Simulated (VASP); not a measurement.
# BaPbBr4 (R-3m) in VASP: single point with PBE

Aim: the single point of BaPbBr4 with PBE.

Everything below comes from runs of VASP 6.6.1. Logs are shortened: lines on timing, memory, paths and dates and some standing lists are left out, and cuts for length are marked.

## (1) Starting point

It takes space group R-3m (No. 166, trigonal). The conventional cell has a = 5.387 Å, b = 5.387 Å, c = 26.093 Å, α = 90.00°, β = 90.00°, γ = 120.00°. Ba (site symmetry -3m) has 8 Br at 3.32 to 3.37 Å as nearest neighbours. Pb (site symmetry -3m) is surrounded by 8 Br at 3.17 to 3.26 Å. Around Br (site symmetry 3m) lie 1 Pb at 3.17 Å and 3 Ba at 3.32 Å. Br (site symmetry 3m) is surrounded by 3 Pb at 3.26 Å and 1 Ba at 3.37 Å and 3 Br at 3.68 Å.

The cell was built by a generator and needn't be a form met in nature.

## (2) Single point, PBE, non-collinear spin, zero start, spin-orbit coupling

The input, INCAR:

```
PREC = Accurate ; ENCUT = 520
EDIFF = 1E-6 ; ISMEAR = 0
SIGMA = 0.01 ; LREAL = False
LASPH = True ; NELM = 150
ALGO = Normal ; ISIF = 2
LWAVE = False ; LCHARG = True
MAGMOM = 0 0 0 0 0 0 0 0 0 0 0 0 0 0 0 0 0 0 ; LORBIT = 11
LSORBIT = True ; GGA_COMPAT = False
LORBMOM = True ; GGA = PE
LVHAR = True ; NBANDS = 68
KPAR = 4
```

The input, KPOINTS:

```
regular mesh
0
Gamma
  6 6 6
```

The input, POSCAR:

```
BaPbBr4
1.0
    2.6937364596      1.5552294700      8.6978086583
   -2.6937364596      1.5552294700      8.6978086583
    0.0000000000     -3.1104589401      8.6978086583
Ba Pb Br
1 1 4
Direct
    0.0000000000      0.0000000000      0.0000000000
    0.5000000000      0.5000000000      0.5000000000
    0.6216354708      0.6216354708      0.6216354708
    0.8709501755      0.8709501755      0.8709501755
    0.1290498245      0.1290498245      0.1290498245
    0.3783645292      0.3783645292      0.3783645292
```

Potentials or basis: VASP PAW PBE potentials, release 64 (Ba_sv, Pb_d, Br).

Started as:

```
cat potpaw_PBE.64/Ba_sv/POTCAR potpaw_PBE.64/Pb_d/POTCAR potpaw_PBE.64/Br/POTCAR > POTCAR
mpirun -np 4 vasp_ncl > vasp.out
```

OUTCAR:

```text
PREC = Accurate
   ENCUT = 520
   EDIFF = 1E-6
   ISMEAR = 0
   LREAL = False
   LASPH = True
   NELM = 150
   ISIF = 2
   LORBIT = 11
   LSORBIT = True
   GGA = PE

 ion  position               nearest neighbor table
   1  0.000  0.000  0.000-   3 3.32   6 3.32   3 3.32   3 3.32   6 3.32   6 3.32   5 3.37   4 3.37

   2  0.500  0.500  0.500-   3 3.17   6 3.17   5 3.26   4 3.26   5 3.26   5 3.26   4 3.26   4 3.26

   3  0.622  0.622  0.622-   2 3.17   1 3.32   1 3.32   1 3.32
   4  0.871  0.871  0.871-   2 3.26   2 3.26   2 3.26   1 3.37
   5  0.129  0.129  0.129-   2 3.26   2 3.26   2 3.26   1 3.37
   6  0.378  0.378  0.378-   2 3.17   1 3.32   1 3.32   1 3.32

  LATTYP: Found a trigonal (rhomboedric) cell.
 ALAT       =     9.2372523119
 COS(alpha) =     0.8299194734

  Lattice vectors:

 A1 = (   2.6937364596,   1.5552294700,   8.6978086583)
 A2 = (  -2.6937364596,   1.5552294700,   8.6978086583)
 A3 = (   0.0000000000,  -3.1104589401,   8.6978086583)

Analysis of symmetry for initial positions (statically):
=====================================================================
 Subroutine PRICEL returns:
 Original cell was already a primitive cell.

 Routine SETGRP: Setting up the symmetry group for a
 trigonal (rhombohedral) supercell.

 Subroutine GETGRP returns: Found 12 space group operations
 (whereof 12 operations were pure point group operations)
 out of a pool of 12 trial point group operations.

The static configuration has the point symmetry D_3d.

Analysis of symmetry for dynamics (positions and initial velocities):
=====================================================================
 Subroutine PRICEL returns:
 Original cell was already a primitive cell.

 Routine SETGRP: Setting up the symmetry group for a
 trigonal (rhombohedral) supercell.

 Subroutine GETGRP returns: Found 12 space group operations
 (whereof 12 operations were pure point group operations)
 out of a pool of 12 trial point group operations.

The dynamic configuration has the point symmetry D_3d.

Analysis of structural, dynamic, and magnetic symmetry:
=====================================================================
 Subroutine PRICEL returns:
 Original cell was already a primitive cell.

 Routine SETGRP: Setting up the symmetry group for a
 trigonal (rhombohedral) supercell.

 Subroutine GETGRP returns: Found 12 space group operations
 (whereof 12 operations were pure point group operations)
 out of a pool of 12 trial point group operations.

The overall configuration has the point symmetry D_3d.

 Subroutine INISYM returns: Found 12 space group operations
 (whereof 12 operations are pure point group operations),
 and found     1 'primitive' translations

----------------------------------------------------------------------------------------

                                     Primitive cell

  volume of cell :     218.6305

  direct lattice vectors                    reciprocal lattice vectors
     2.693736460  1.555229470  8.697808658     0.185615782  0.107165322  0.038323829
    -2.693736460  1.555229470  8.697808658    -0.185615782  0.107165322  0.038323829
     0.000000000 -3.110458940  8.697808658     0.000000000 -0.214330644  0.038323829

  length of vectors
     9.237252312  9.237252312  9.237252312     0.217729972  0.217729972  0.217729972

  position of ions in fractional coordinates (direct lattice)
     0.000000000  0.000000000  0.000000000
     0.500000000  0.500000000  0.500000000
     0.621635471  0.621635471  0.621635471
     0.870950175  0.870950175  0.870950175
     0.129049825  0.129049825  0.129049825
     0.378364529  0.378364529  0.378364529

  ion indices of the primitive-cell ions
   primitive index   ion index
                 1           1
                 2           2
                 3           3
[... 136 lines left out ...]

 k-point     1 :       0.0000    0.0000    0.0000
  band No.  band energies     occupation
      1     -25.7694      1.00000
      2     -25.7694      1.00000
      3     -16.9368      1.00000
      4     -16.9368      1.00000
      5     -16.9282      1.00000
      6     -16.9282      1.00000
[... 1597 lines left out ...]
     63       6.3318      0.00000
     64       6.3318      0.00000

 [... further k-points ...]

 [bands above 64 left out]

------------------------ aborting loop because EDIFF is reached ----------------------------------------

  FORCE on cell =-STRESS in cart. coord.  units (eV):
  Direction    XX          YY          ZZ          XY          YZ          ZX
  --------------------------------------------------------------------------------------
  -------------------------------------------------------------------------------------
  Total        0.2816008      0.2816008      0.3178789     -0.0000000     -0.0000000      0.0000000
  in kB        2.0636396      2.0636396      2.3294943     -0.0000000     -0.0000000      0.0000000
  external PRESSURE =       2.1522578 kB  Pullay stress =       0.0000000 kB

 VOLUME and BASIS-vectors are now :
 -----------------------------------------------------------------------------
  energy-cutoff  :      520.00
  volume of cell :      218.63
      direct lattice vectors                 reciprocal lattice vectors
     2.693736460  1.555229470  8.697808658     0.185615782  0.107165322  0.038323829
    -2.693736460  1.555229470  8.697808658    -0.185615782  0.107165322  0.038323829
     0.000000000 -3.110458940  8.697808658     0.000000000 -0.214330644  0.038323829

 POSITION                                       TOTAL-FORCE (eV/Angst)
 -----------------------------------------------------------------------------------
      0.00000      0.00000      0.00000        -0.000000      0.000000      0.000000
      0.00000     -0.00000     13.04671         0.000000      0.000000      0.000000
      0.00000     -0.00000     16.22060         0.000000      0.000000     -0.023398
      0.00000     -0.00000     22.72607         0.000000      0.000000     -0.030471
      0.00000     -0.00000      3.36735         0.000000     -0.000000      0.030471
      0.00000     -0.00000      9.87283         0.000000     -0.000000      0.023398
 -----------------------------------------------------------------------------------
    total drift:                                0.000000      0.000000      0.000000

  FREE ENERGIE OF THE ION-ELECTRON SYSTEM (eV)
  ---------------------------------------------------
  free  energy   TOTEN  =       -22.0441688231 eV

  energy  without entropy=      -22.0441688231  energy(sigma->0) =      -22.04416882

 orbital moment (x)

 # of ion     p       d       tot
 ----------------------------------------
  1        -0.000   0.000   0.000
  2        -0.000  -0.000  -0.000
  3        -0.000   0.000  -0.000
  4         0.000   0.000   0.000
  5         0.000   0.000   0.000
  6        -0.000   0.000  -0.000
 ----------------------------------------
            0.000  -0.000   0.000

 orbital moment (y)

 # of ion     p       d       tot
 ----------------------------------------
  1        -0.000   0.000  -0.000
  2         0.000   0.000   0.000
  3         0.000  -0.000  -0.000
  4         0.000   0.000   0.000
  5         0.000   0.000   0.000
  6         0.000   0.000   0.000
 ----------------------------------------
            0.000   0.000   0.000

 orbital moment (z)

 # of ion     p       d       tot
 ----------------------------------------
  1         0.000   0.000   0.000
  2         0.000   0.000   0.000
  3         0.000  -0.000  -0.000
  4        -0.000  -0.000  -0.000
  5        -0.000   0.000  -0.000
  6         0.000  -0.000  -0.000
 ----------------------------------------
           -0.000   0.000  -0.000

 Spin-Orbit-Coupling matrix elements

 Ion:    1  E_soc:     -0.3876411
 l=   1
     0.0000000    -0.0643487    -0.0644105
    -0.0643487     0.0000000    -0.0643487
    -0.0644105    -0.0643487     0.0000000
 l=   2
     0.0000000    -0.0000446     0.0000000    -0.0000446    -0.0002022
    -0.0000446     0.0000000    -0.0001437    -0.0000449    -0.0000446
     0.0000000    -0.0001437     0.0000000    -0.0001437     0.0000000
    -0.0000446    -0.0000449    -0.0001437     0.0000000    -0.0000446
    -0.0002022    -0.0000446     0.0000000    -0.0000446     0.0000000
 l=   3
     0.0000000     0.0000000     0.0000000     0.0000000     0.0000000     0.0000000     0.0000000
     0.0000000     0.0000000     0.0000000     0.0000000     0.0000000     0.0000000     0.0000000
     0.0000000     0.0000000     0.0000000     0.0000000     0.0000000     0.0000000     0.0000000
     0.0000000     0.0000000     0.0000000     0.0000000     0.0000000     0.0000000     0.0000000
[... 89 lines left out ...]
 l=   2
     0.0000000    -0.0000003     0.0000000    -0.0000003    -0.0000010
    -0.0000003     0.0000000     0.0000005    -0.0000004    -0.0000003
     0.0000000     0.0000005     0.0000000     0.0000005     0.0000000
    -0.0000003    -0.0000004     0.0000005     0.0000000    -0.0000003
    -0.0000010    -0.0000003     0.0000000    -0.0000003     0.0000000
 l=   3
     0.0000000     0.0000000     0.0000000     0.0000000     0.0000000     0.0000000     0.0000000
     0.0000000     0.0000000     0.0000000     0.0000000     0.0000000     0.0000000     0.0000000
     0.0000000     0.0000000     0.0000000     0.0000000     0.0000000     0.0000000     0.0000000
     0.0000000     0.0000000     0.0000000     0.0000000     0.0000000     0.0000000     0.0000000
     0.0000000     0.0000000     0.0000000     0.0000000     0.0000000     0.0000000     0.0000000
     0.0000000     0.0000000     0.0000000     0.0000000     0.0000000     0.0000000     0.0000000
     0.0000000     0.0000000     0.0000000     0.0000000     0.0000000     0.0000000     0.0000000

 total charge

# of ion       s       p       d       tot
------------------------------------------
    1        1.999   5.617   0.212   7.829
    2        1.507   0.371   9.839  11.717
    3        1.607   3.284   0.005   4.896
    4        1.613   3.241   0.007   4.860
    5        1.613   3.241   0.007   4.860
    6        1.607   3.284   0.005   4.896
--------------------------------------------------
tot          9.945  19.039  10.075  39.059

 magnetization (x)

# of ion       s       p       d       tot
------------------------------------------
    1       -0.000  -0.000  -0.000  -0.000
    2       -0.000   0.000  -0.000  -0.000
    3        0.000   0.000  -0.000  -0.000
    4        0.000   0.000   0.000   0.000
    5        0.000   0.000   0.000   0.000
    6        0.000   0.000  -0.000   0.000
--------------------------------------------------
tot         -0.000   0.000  -0.000   0.000

 magnetization (y)

# of ion       s       p       d       tot
------------------------------------------
    1        0.000   0.000   0.000   0.000
    2        0.000  -0.000   0.000  -0.000
    3       -0.000   0.000   0.000  -0.000
    4        0.000  -0.000   0.000  -0.000
    5        0.000   0.000   0.000   0.000
    6        0.000   0.000   0.000   0.000
--------------------------------------------------
tot          0.000  -0.000   0.000   0.000

 magnetization (z)

# of ion       s       p       d       tot
------------------------------------------
    1        0.000   0.000   0.000   0.000
    2        0.000   0.000   0.000   0.000
    3        0.000   0.000   0.000   0.000
    4        0.000   0.000   0.000   0.000
    5        0.000   0.000   0.000   0.000
    6        0.000   0.000   0.000   0.000
--------------------------------------------------
tot          0.000   0.000   0.000   0.000
```

Run time: 14 min. Hardware: 4 MPI ranks of Intel Xeon Platinum 8481C at 2.70GHz (Sapphire Rapids), shared host; peak memory 2.6 GiB.

Results:

```yaml
Free_energy: -22.0442 eV
Pressure: 0.2 GPa
Largest_force: 0.030 eV/Å
Net_moment: 0.00 μB per cell
Valence_electrons_inside_the_program's_atomic_spheres: Ba 7.83; Pb 11.72; Br 4.90, 4.86
```

Forces on the atoms (eV/Å):
```
Ba   0.000  0.000  0.000
Pb   0.000  0.000  0.000
Br   0.000  0.000 -0.023
Br   0.000  0.000 -0.030
Br   0.000  0.000  0.030
Br   0.000  0.000  0.023
```

Moments on the atoms (μB; x, y, z):
```
Ba  0.00 0.00 0.00
Pb  0.00 0.00 0.00
Br  0.00 0.00 0.00
Br  0.00 0.00 0.00
Br  0.00 0.00 0.00
Br  0.00 0.00 0.00
```
